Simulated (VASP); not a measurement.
Calculation: PBE GGA, VASP's PBE PAW potentials (set 64) (plane waves; VASP).

A VASP calculation is set up with these files.

### INCAR
```
SYSTEM = Cs(100) slab
PREC = Normal
ENCUT = 400
EDIFF = 1E-5
NELM = 100
ALGO = Normal
LREAL = .FALSE.
LASPH = .TRUE.
ISMEAR = 1
SIGMA = 0.1
GGA = PE
LMAXMIX = 4
LWAVE = .TRUE.
LCHARG = .FALSE.
NELMIN = 4
LDIPOL = .TRUE.
IDIPOL = 3
DIPOL = 0.5 0.5 0.5
IBRION = 2
ISIF = 2
NSW = 50
EDIFFG = -0.03
```

File POSCAR:
```
Cs(100) slab
1.0
  6.1495753568   0.0000000000   0.0000000000
  0.0000000000   6.1495753568   0.0000000000
  0.0000000000   0.0000000000  33.5706326855
Cs
6
Cartesian
  3.0747876784   0.0000000000   9.0983464411
  0.0000000000   3.0747876784  12.1731478300
  3.0747876784   0.0000000000  15.2479156483
  0.0000000000   3.0747876784  18.3227170372
  3.0747876784   0.0000000000  21.3974848555
  0.0000000000   3.0747876784  24.4722862444
```

### KPOINTS
```
Regular mesh
0
gamma
5 5 1
```

POTCAR, in this order: Cs_sv (PBE.64 set). Program: vasp_std.

Output

OSZICAR:
```
       N       E                     dE             d eps       ncg     rms          rms(c)
DAV:   1     0.450209007879E+03    0.45021E+03   -0.14658E+04   440   0.919E+02
DAV:   2     0.880177310019E+02   -0.36219E+03   -0.35870E+03   576   0.191E+02
DAV:   3    -0.930512231510E+00   -0.88948E+02   -0.88766E+02   472   0.929E+01
DAV:   4    -0.487882461413E+01   -0.39483E+01   -0.39458E+01   472   0.255E+01
DAV:   5    -0.491743147261E+01   -0.38607E-01   -0.38604E-01   480   0.262E+00    0.625E-01
DAV:   6    -0.479571267822E+01    0.12172E+00   -0.28592E+00   480   0.267E+00    0.497E-01
DAV:   7    -0.474686832707E+01    0.48844E-01   -0.40579E-01   464   0.998E-01    0.299E-01
DAV:   8    -0.473641872111E+01    0.10450E-01   -0.73621E-02   480   0.635E-01    0.142E-01
DAV:   9    -0.473573435357E+01    0.68437E-03   -0.12142E-02   456   0.257E-01    0.887E-02
DAV:  10    -0.473648623965E+01   -0.75189E-03   -0.26420E-03   440   0.140E-01    0.378E-02
DAV:  11    -0.473701847369E+01   -0.53223E-03   -0.11254E-03   440   0.712E-02    0.298E-02
DAV:  12    -0.473790889373E+01   -0.89042E-03   -0.98525E-04   416   0.614E-02    0.125E-02
DAV:  13    -0.473801683040E+01   -0.10794E-03   -0.43265E-04   384   0.308E-02    0.105E-02
DAV:  14    -0.473813143636E+01   -0.11461E-03   -0.13114E-04   256   0.248E-02    0.418E-03
DAV:  15    -0.473815594978E+01   -0.24513E-04   -0.18072E-05   312   0.108E-02    0.341E-03
DAV:  16    -0.473818574864E+01   -0.29799E-04   -0.12279E-05   256   0.836E-03    0.159E-03
DAV:  17    -0.473819423993E+01   -0.84913E-05   -0.60172E-06   256   0.472E-03
   1 F= -.47381942E+01 E0= -.47359283E+01  d E =-.473819E+01
       N       E                     dE             d eps       ncg     rms          rms(c)
DAV:   1    -0.473831046324E+01   -0.12471E-03   -0.13240E-02   384   0.385E-01    0.113E-02
DAV:   2    -0.473834087992E+01   -0.30417E-04   -0.30449E-04   400   0.618E-02    0.456E-03
DAV:   3    -0.473834224745E+01   -0.13675E-05   -0.36760E-06   256   0.724E-03    0.317E-03
DAV:   4    -0.473834453848E+01   -0.22910E-05   -0.15023E-06   216   0.491E-03
   2 F= -.47383445E+01 E0= -.47360811E+01  d E =-.150299E-03
       N       E                     dE             d eps       ncg     rms          rms(c)
DAV:   1    -0.473848690779E+01   -0.14466E-03   -0.12053E-01   384   0.116E+00    0.311E-02
DAV:   2    -0.473874274255E+01   -0.25583E-03   -0.27355E-03   384   0.186E-01    0.151E-02
DAV:   3    -0.473874191960E+01    0.82294E-06   -0.35151E-05   376   0.211E-02    0.106E-02
DAV:   4    -0.473874031078E+01    0.16088E-05   -0.57904E-06   200   0.101E-02
   3 F= -.47387403E+01 E0= -.47364875E+01  d E =-.546071E-03
       N       E                     dE             d eps       ncg     rms          rms(c)
DAV:   1    -0.473848574578E+01    0.25617E-03   -0.48116E-01   384   0.233E+00    0.603E-02
DAV:   2    -0.473949953837E+01   -0.10138E-02   -0.10860E-02   384   0.370E-01    0.310E-02
DAV:   3    -0.473949420727E+01    0.53311E-05   -0.14028E-04   432   0.419E-02    0.217E-02
DAV:   4    -0.473948481691E+01    0.93904E-05   -0.22567E-05   392   0.189E-02
   4 F= -.47394848E+01 E0= -.47372532E+01  d E =-.129058E-02
```

### OUTCAR
```
------------------------ aborting loop because EDIFF is reached ----------------------------------------
  FORCE on cell =-STRESS in cart. coord.  units (eV):
  Direction    XX          YY          ZZ          XY          YZ          ZX
  --------------------------------------------------------------------------------------
  Total       -0.5523393     -0.5523393      0.3117180      0.0000000     -0.0000000      0.0000000
  in kB       -0.6970545     -0.6970545      0.3933895      0.0000000     -0.0000000      0.0000000
  external PRESSURE =      -0.3335732 kB  Pullay stress =       0.0000000 kB
  volume of cell :     1269.55
      direct lattice vectors                 reciprocal lattice vectors
     6.149575357  0.000000000  0.000000000     0.162612854  0.000000000  0.000000000
     0.000000000  6.149575357  0.000000000     0.000000000  0.162612854  0.000000000
     0.000000000  0.000000000 33.570632686     0.000000000  0.000000000  0.029787940
 POSITION                                       TOTAL-FORCE (eV/Angst)
 -----------------------------------------------------------------------------------
      3.07479      0.00000      9.08156         0.000000     -0.000000     -0.027683
      0.00000      3.07479     12.17983         0.000000     -0.000000      0.009148
      3.07479      0.00000     15.24972         0.000000     -0.000000      0.003899
      6.14958      3.07479     18.32091         0.000000      0.000000     -0.003899
      3.07479      0.00000     21.39080         0.000000     -0.000000     -0.009148
      6.14958      3.07479     24.48907         0.000000      0.000000      0.027683
 -----------------------------------------------------------------------------------
    total drift:                                0.000000      0.000000      0.000000
  FREE ENERGIE OF THE ION-ELECTRON SYSTEM (eV)
  ---------------------------------------------------
  free  energy   TOTEN  =        -4.7394848169 eV

  energy  without entropy=       -4.7327898783  energy(sigma->0) =       -4.73725317

 reached required accuracy - stopping structural energy minimisation
```
(Selected blocks of OUTCAR.)

CONTCAR:
```
Cs(100) slab
   1.00000000000000
     6.1495753567999998    0.0000000000000000    0.0000000000000000
     0.0000000000000000    6.1495753567999998    0.0000000000000000
     0.0000000000000000    0.0000000000000000   33.5706326855000015
  Cs
     6
Direct
     0.5000000000000000    0.0000000000000000    0.2705209951478524
     0.0000000000000000    0.5000000000000000    0.3628121650374264
     0.5000000000000000    0.0000000000000000    0.4542578358644243
     1.0000000000000000    0.5000000000000000    0.5457421641355756
     0.5000000000000000    0.0000000000000000    0.6371878349625736
     1.0000000000000000    0.5000000000000000    0.7294790048521476
```

File OUTCAR:
```
 val. band max:       -0.6250456459   @ k =   0.4000   0.0000   0.0000

 cond. band min:      -0.6006066139   @ k =   0.2000   0.2000   0.0000


 Fermi energy:        -0.6074762659

 k-point     1 :       0.0000    0.0000    0.0000
  band No.  band energies     occupation
      1     -24.7767      2.00000
      2     -24.7767      2.00000
      3     -24.5421      2.00000
      4     -24.5421      2.00000
      5     -24.4984      2.00000
      6     -24.4927      2.00000
      7     -11.5977      2.00000
      8     -11.5977      2.00000
      9     -11.5569      2.00000
     10     -11.5569      2.00000
     11     -11.5569      2.00000
     12     -11.5569      2.00000
     13     -11.3603      2.00000
     14     -11.3599      2.00000
     15     -11.3533      2.00000
     16     -11.3533      2.00000
     17     -11.3449      2.00000
     18     -11.3449      2.00000
     19     -11.3200      2.00000
     20     -11.3011      2.00000
     21     -11.3011      2.00000
     22     -11.2735      2.00000
     23     -11.2623      2.00000
     24     -11.2623      2.00000
     25      -2.2248      2.00000
     26      -1.9381      2.00000
     27      -1.4628      2.00000
     28      -0.9132      2.00014
     29      -0.3993     -0.01217
     30      -0.0679     -0.00000
     31       0.0656     -0.00000
     32       0.2638     -0.00000

 k-point     2 :       0.2000    0.0000    0.0000
  band No.  band energies     occupation
      1     -24.7766      2.00000
      2     -24.7766      2.00000
      3     -24.5419      2.00000
      4     -24.5419      2.00000
      5     -24.4978      2.00000
      6     -24.4932      2.00000
      7     -11.5978      2.00000
      8     -11.5978      2.00000
      9     -11.5645      2.00000
     10     -11.5645      2.00000
     11     -11.5555      2.00000
     12     -11.5555      2.00000
     13     -11.3690      2.00000
     14     -11.3648      2.00000
     15     -11.3553      2.00000
     16     -11.3546      2.00000
...
```

Unless said otherwise, spin-orbit coupling is left out, though it shifts the bands of the heavy elements here.

The cell is a thin slab with vacuum, built from Cs (bcc): (100) face.
